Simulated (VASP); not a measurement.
# PW (Fm-3m) in VASP: a series of runs

PW is run at these levels: PBE; tasks: single point.

Program: VASP 6.6.1. These are calculated values, not measurements. Logs are shortened: lines on timing, memory, paths and dates and some standing lists are left out, and cuts for length are marked.

## (1) The cell of the first run

It takes space group Fm-3m (No. 225, cubic). The conventional cell has a = 4.966 Å, b = 4.966 Å, c = 4.966 Å, α = 90.00°, β = 90.00°, γ = 90.00°. Within 3.3 Å of W (site symmetry m-3m) lie 6 P at 2.48 Å. Within 3.3 Å of P (site symmetry m-3m) lie 6 W at 2.48 Å.

## (2) Single point, PBE

The input, INCAR:

```
PREC = Accurate
ENCUT = 500
EDIFF = 1E-6
ISMEAR = 0
SIGMA = 0.05
LREAL = False
LASPH = True
NELM = 120
ALGO = Normal
ISIF = 2
LWAVE = False
LCHARG = False
GGA = PE
NBANDS = 16
GGA_COMPAT = False
```

The input, KPOINTS:

```
Automatic mesh
0
Gamma
  12 12 12
```

The input, POSCAR:

```
PW
1.0
    0.0000000000      2.4828567913      2.4828567913
    2.4828567913      0.0000000000      2.4828567913
    2.4828567913      2.4828567913      0.0000000000
W P
1 1
Direct
    0.5000000000      0.5000000000      0.5000000000
    0.0000000000      0.0000000000      0.0000000000
```

Potentials or basis: VASP PAW PBE potentials, release 64 (W_sv, P).

Command:

```sh
> cat potpaw_PBE.64/W_sv/POTCAR potpaw_PBE.64/P/POTCAR > POTCAR
> mpirun -np 1 vasp_std > vasp.out
```

OUTCAR:

```text
PREC = Accurate
   ENCUT = 500
   EDIFF = 1E-6
   ISMEAR = 0
   LREAL = False
   LASPH = True
   NELM = 120
   ISIF = 2
   GGA = PE

 ion  position               nearest neighbor table
   1  0.500  0.500  0.500-   2 2.48   2 2.48   2 2.48   2 2.48   2 2.48   2 2.48
   2  0.000  0.000  0.000-   1 2.48   1 2.48   1 2.48   1 2.48   1 2.48   1 2.48

  LATTYP: Found a face centered cubic cell.
 ALAT       =     4.9657135826

  Lattice vectors:

 A1 = (   0.0000000000,   2.4828567913,   2.4828567913)
 A2 = (   2.4828567913,   0.0000000000,   2.4828567913)
 A3 = (   2.4828567913,   2.4828567913,   0.0000000000)

Analysis of symmetry for initial positions (statically):
=====================================================================
 Subroutine PRICEL returns:
 Original cell was already a primitive cell.

 Routine SETGRP: Setting up the symmetry group for a
 face centered cubic supercell.

 Subroutine GETGRP returns: Found 48 space group operations
 (whereof 48 operations were pure point group operations)
 out of a pool of 48 trial point group operations.

The static configuration has the point symmetry O_h .

Analysis of symmetry for dynamics (positions and initial velocities):
=====================================================================
 Subroutine PRICEL returns:
 Original cell was already a primitive cell.

 Routine SETGRP: Setting up the symmetry group for a
 face centered cubic supercell.

 Subroutine GETGRP returns: Found 48 space group operations
 (whereof 48 operations were pure point group operations)
 out of a pool of 48 trial point group operations.

The dynamic configuration has the point symmetry O_h .

 Subroutine INISYM returns: Found 48 space group operations
 (whereof 48 operations are pure point group operations),
 and found     1 'primitive' translations

----------------------------------------------------------------------------------------

                                     Primitive cell

  volume of cell :      30.6115

  direct lattice vectors                    reciprocal lattice vectors
     0.000000000  2.482856791  2.482856791    -0.201380926  0.201380926  0.201380926
     2.482856791  0.000000000  2.482856791     0.201380926 -0.201380926  0.201380926
     2.482856791  2.482856791  0.000000000     0.201380926  0.201380926 -0.201380926

  length of vectors
     3.511289748  3.511289748  3.511289748     0.348801996  0.348801996  0.348801996

  position of ions in fractional coordinates (direct lattice)
     0.500000000  0.500000000  0.500000000
     0.000000000  0.000000000  0.000000000

  ion indices of the primitive-cell ions
   primitive index   ion index
                 1           1
                 2           2

----------------------------------------------------------------------------------------

 KPOINTS: Automatic mesh

Automatic generation of k-mesh.
 Grid dimensions read from file:
 generate k-points for:   12   12   12

 Generating k-lattice:

  Cartesian coordinates                     Fractional coordinates (reciprocal lattice)
    -0.016781744  0.016781744  0.016781744     0.083333333  0.000000000  0.000000000
     0.016781744 -0.016781744  0.016781744     0.000000000  0.083333333  0.000000000
     0.016781744  0.016781744 -0.016781744     0.000000000  0.000000000  0.083333333

  Length of vectors
     0.029066833  0.029066833  0.029066833

  Shift w.r.t. Gamma in fractional coordinates (k-lattice)
     0.000000000  0.000000000  0.000000000

 Subroutine IBZKPT returns following result:
 ===========================================

 Found     72 irreducible k-points:

 Following reciprocal coordinates:
            Coordinates               Weight
  0.000000  0.000000  0.000000      1.000000
  0.083333  0.000000  0.000000      8.000000
  0.166667  0.000000  0.000000      8.000000
  0.250000  0.000000  0.000000      8.000000
  0.333333  0.000000  0.000000      8.000000
  0.416667  0.000000  0.000000      8.000000
[... 16 lines left out ...]
  0.500000  0.166667  0.000000     24.000000
 -0.416667  0.166667  0.000000     24.000000
 [... further k-points ...]
   k-points           NKPTS =     72   k-points in BZ     NKDIM =     72   number of bands    NBANDS=     16
   number of dos      NEDOS =    301   number of ions     NIONS =      2
   total plane-waves  NPLWV =  21952
   dimension x,y,z NGX =    28 NGY =   28 NGZ =   28
   dimension x,y,z NGXF=    56 NGYF=   56 NGZF=   56
   ions per type =               1   1
   NGX,Y,Z   is equivalent  to a cutoff of  13.26, 13.26, 13.26 a.u.
   NGXF,Y,Z  is equivalent  to a cutoff of  26.51, 26.51, 26.51 a.u.
 SYSTEM =  unknown system
   PREC   = accura    normal or accurate (medium, high low for compatibility)
   ISTART =      0    job   : 0-new  1-cont  2-samecut
   ICHARG =      2    charge: 1-file 2-atom 10-const
   ISPIN  =      1    spin polarized calculation?
   LNONCOLLINEAR =      F non collinear calculations
   LSORBIT =      F    spin-orbit coupling
   LASPH  =      T    aspherical Exc in radial PAW
   ENCUT  =  500.0 eV  36.75 Ry    6.06 a.u.   6.40  6.40  6.40*2*pi/ulx,y,z
   NELM   =    120;   NELMIN=  2; NELMDL= -5     # of ELM steps
   EDIFF  = 0.1E-05   stopping-criterion for ELM
   LREAL  =      F    real-space projection
   EDIFFG = 0.1E-04   stopping-criterion for IOM
   NSW    =      0    number of steps for IOM
   IBRION =     -1    ionic relax: 0-MD 1-quasi-New 2-CG
   NFREE  =      0    steps in history (QN), initial steepest desc. (CG)
   ISIF   =      2    stress and relaxation
   ISYM   =      2    0-nonsym 1-usesym 2-fastsym
   POTIM  = 0.5000    time-step for ionic-motion
   TEBEG  =    0.0;   TEEND  =   0.0 temperature during run
   PSTRESS=    0.0 pullay stress
   NELECT =      19.0000    total number of electrons
   NUPDOWN=      -1.0000    fix difference up-down
   EMIN   =  10.00;   EMAX   =-10.00  energy-range for DOS
   EFERMI =   0.00;   METHOD = LEGACY
   ISMEAR =     0;   SIGMA  =   0.05  broadening in eV -4-tet -1-fermi 0-gaus
   EFERMI_NEDOS =   21; number of points for ismear=-14 and -15
   IALGO  =     38    algorithm
   IMIX   =      4    mixing-type and parameters
     AMIX     =   0.40;   BMIX     =  1.00
     AMIX_MAG =   1.60;   BMIX_MAG =  1.00
  volume/ion in A,a.u.               =      15.31       103.29
  Fermi-wavevector in a.u.,A,eV,Ry     =   1.396468  2.638942 26.533037  1.950123
  Thomas-Fermi vector in A             =   2.519819
   LORBIT       =      0    0 simple, 1 ext, 2 COOP (PROOUT), +10 PAW based schemes
   GGA     = PE    functional components
   LHFCALC =     F    Hartree Fock is set to
   AEXX    =    0.0000 exact exchange contribution
   IVDW    =     0    specifies the selected vdW correction
   LEPSILON=     F    determine dielectric tensor
   LRPA    =     F    only Hartree local field effects (RPA)
 non-spin polarized calculation
 Gauss-broadening in eV      SIGMA  =   0.05
  energy-cutoff  :      500.00
  volume of cell :       30.61
 maximum number of plane-waves:       794
 NGX is ok and might be reduce to    28
   NGX = 13   NGY = 13   NGZ = 13

 number of electron      19.0000002 magnetization

 Free energy of the ion-electron system (eV)
  ---------------------------------------------------
  ext. energy  EPLUGINS =         0.00000000
  ---------------------------------------------------
  free energy    TOTEN  =       -17.53152698 eV

  energy without entropy =      -17.52815223  energy(sigma->0) =      -17.52983960

 E-fermi :  11.0050     XC(G=0): -12.4385

 val. band max:       10.9936211196   @ k =   0.4167   0.2500   0.0000
 cond. band min:      11.0131457103   @ k =  -0.0833   0.0833   0.0000
 fundamental gap:      0.0195245908
 Fermi energy:        11.0049796769

 k-point     1 :       0.0000    0.0000    0.0000
  band No.  band energies     occupation
      1     -63.7699      2.00000
      2     -27.9635      2.00000
      3     -27.9635      2.00000
      4     -27.9635      2.00000
      5      -3.5904      2.00000
      6       8.4376      2.00000
[... 8 lines left out ...]
     15      19.1908      0.00000
     16      24.5854      0.00000

 k-point     2 :       0.0833    0.0000    0.0000
  band No.  band energies     occupation
      1     -63.7696      2.00000
      2     -27.9748      2.00000
      3     -27.9650      2.00000
      4     -27.9650      2.00000
      5      -3.4527      2.00000
      6       7.9604      2.00000
[... 8 lines left out ...]
     15      19.4596      0.00000
     16      23.7207      0.00000

 k-point     3 :       0.1667    0.0000    0.0000
  band No.  band energies     occupation
      1     -63.7685      2.00000
      2     -28.0053      2.00000
      3     -27.9688      2.00000
      4     -27.9688      2.00000
      5      -3.0495      2.00000
      6       6.8349      2.00000
[... 8 lines left out ...]
     15      19.8799      0.00000
     16      22.6441      0.00000

 k-point     4 :       0.2500    0.0000    0.0000
  band No.  band energies     occupation
      1     -63.7670      2.00000
      2     -28.0466      2.00000
      3     -27.9741      2.00000
      4     -27.9741      2.00000
      5      -2.4116      2.00000
      6       5.4777      2.00000
[... 8 lines left out ...]
     15      20.6313      0.00000
     16      21.1641      0.00000

 k-point     5 :       0.3333    0.0000    0.0000
  band No.  band energies     occupation
      1     -63.7655      2.00000
      2     -28.0875      2.00000
      3     -27.9793      2.00000
      4     -27.9793      2.00000
      5      -1.5976      2.00000
      6       4.1176      2.00000
[... 8 lines left out ...]
     15      19.5766      0.00000
     16      19.5766      0.00000

 k-point     6 :       0.4167    0.0000    0.0000
  band No.  band energies     occupation
      1     -63.7644      2.00000
      2     -28.1172      2.00000
      3     -27.9832      2.00000
      4     -27.9832      2.00000
      5      -0.7380      2.00000
      6       2.9300      2.00000
[... 8 lines left out ...]
     15      18.6014      0.00000
     16      18.6014      0.00000

 k-point     7 :       0.5000    0.0000    0.0000
  band No.  band energies     occupation
      1     -63.7639      2.00000
      2     -28.1281      2.00000
      3     -27.9846      2.00000
      4     -27.9846      2.00000
      5      -0.2642      2.00000
      6       2.3479      2.00000
[... 8 lines left out ...]
     15      18.6058      0.00000
     16      18.6058      0.00000

 k-point     8 :       0.0833    0.0833    0.0000
  band No.  band energies     occupation
      1     -63.7694      2.00000
      2     -27.9742      2.00000
      3     -27.9675      2.00000
      4     -27.9675      2.00000
      5      -3.4092      2.00000
      6       7.6650      2.00000
[... 8 lines left out ...]
     15      19.5643      0.00000
     16      23.5541      0.00000

 k-point     9 :       0.1667    0.0833    0.0000
  band No.  band energies     occupation
      1     -63.7686      2.00000
      2     -27.9968      2.00000
      3     -27.9724      2.00000
      4     -27.9701      2.00000
      5      -3.1018      2.00000
      6       6.7172      2.00000
[... 8 lines left out ...]
     15      20.0070      0.00000
     16      22.2816      0.00000
[... 172 lines left out ...]
 k-point    19 :       0.1667    0.1667    0.0000
  band No.  band energies     occupation
      1     -63.7680      2.00000
      2     -28.0027      2.00000
      3     -27.9785      2.00000
      4     -27.9785      2.00000
      5      -2.9091      2.00000
      6       6.0344      2.00000
[... 8 lines left out ...]
     15      20.4989      0.00000
     16      21.8820      0.00000

 k-point    20 :       0.2500    0.1667    0.0000
  band No.  band energies     occupation
      1     -63.7669      2.00000
      2     -28.0289      2.00000
      3     -27.9853      2.00000
      4     -27.9839      2.00000
      5      -2.4921      2.00000
      6       5.3126      2.00000
[... 8 lines left out ...]
     15      20.4452      0.00000
     16      20.9399      0.00000

 k-point    21 :       0.3333    0.1667    0.0000
  band No.  band energies     occupation
      1     -63.7655      2.00000
      2     -28.0625      2.00000
      3     -27.9911      2.00000
      4     -27.9907      2.00000
      5      -1.8970      2.00000
      6       4.5905      2.00000
[... 8 lines left out ...]
     15      19.6410      0.00000
     16      20.4460      0.00000

 k-point    22 :       0.4167    0.1667    0.0000
  band No.  band energies     occupation
      1     -63.7643      2.00000
      2     -28.0923      2.00000
      3     -27.9994      2.00000
      4     -27.9944      2.00000
      5      -1.2100      2.00000
      6       3.8205      2.00000
[... 8 lines left out ...]
     15      18.5439      0.00000
     16      19.9743      0.00000

 k-point    23 :       0.5000    0.1667    0.0000
  band No.  band energies     occupation
      1     -63.7635      2.00000
      2     -28.1101      2.00000
      3     -28.0077      2.00000
      4     -27.9942      2.00000
      5      -0.6100      2.00000
      6       3.1344      2.00000
[... 8 lines left out ...]
     15      19.0683      0.00000
     16      20.0103      0.00000

 k-point    24 :      -0.4167    0.1667    0.0000
  band No.  band energies     occupation
      1     -63.7634      2.00000
      2     -28.1118      2.00000
      3     -28.0131      2.00000
      4     -27.9906      2.00000
      5      -0.4491      2.00000
      6       2.9346      2.00000
[... 8 lines left out ...]
     15      19.4988      0.00000
     16      20.0870      0.00000

 [... further k-points ...]

------------------------ aborting loop because EDIFF is reached ----------------------------------------

  FORCE on cell =-STRESS in cart. coord.  units (eV):
  Direction    XX          YY          ZZ          XY          YZ          ZX
  --------------------------------------------------------------------------------------
  -------------------------------------------------------------------------------------
  Total        0.0214837      0.0214837      0.0214837     -0.0000000      0.0000000      0.0000000
  in kB        1.1244380      1.1244380      1.1244380     -0.0000000      0.0000000      0.0000000
  external PRESSURE =       1.1244380 kB  Pullay stress =       0.0000000 kB

 VOLUME and BASIS-vectors are now :
 -----------------------------------------------------------------------------
  energy-cutoff  :      500.00
  volume of cell :       30.61
      direct lattice vectors                 reciprocal lattice vectors
     0.000000000  2.482856791  2.482856791    -0.201380926  0.201380926  0.201380926
     2.482856791  0.000000000  2.482856791     0.201380926 -0.201380926  0.201380926
     2.482856791  2.482856791  0.000000000     0.201380926  0.201380926 -0.201380926

 POSITION                                       TOTAL-FORCE (eV/Angst)
 -----------------------------------------------------------------------------------
      2.48286      2.48286      2.48286         0.000000     -0.000000      0.000000
      0.00000      0.00000      0.00000        -0.000000      0.000000     -0.000000
 -----------------------------------------------------------------------------------
    total drift:                                0.000000      0.000000      0.000000

  FREE ENERGIE OF THE ION-ELECTRON SYSTEM (eV)
  ---------------------------------------------------
  free  energy   TOTEN  =       -17.5315269768 eV

  energy  without entropy=      -17.5281522280  energy(sigma->0) =      -17.52983960
```

It took 30 s on 1 thread of Intel Xeon (Emerald Rapids), shared host; peak memory 0.18 GiB.

What came out:

```
Free energy            : -17.5315 eV
Pressure               : 0.1 GPa
Band gap on the k mesh : zero (an odd number of electrons rules out a gap without spin polarisation)
```

Levels at points of the mesh, in eV from the Fermi level:
```tsv
k point	band 7	band 8	band 9	band 10	band 11	band 12	band 13	band 14
(0.00, 0.00, 0.00)	-2.57	-2.57	-2.02	-2.02	-0.62	-0.62	-0.62	5.60
(0.50, 0.00, 0.00)	-5.49	-5.49	0.33	0.33	1.08	2.89	5.99	5.99
(0.50, 0.50, 0.00)	-4.65	-2.68	-2.68	-0.80	0.74	1.16	1.16	4.81
```

Caveat: spin-orbit coupling is left out, which moves the levels of the heavy elements; an odd number of electrons without spin polarisation forces a metal; a magnetic or distorted state may lie lower.

(Continued in part 2 of 2.)
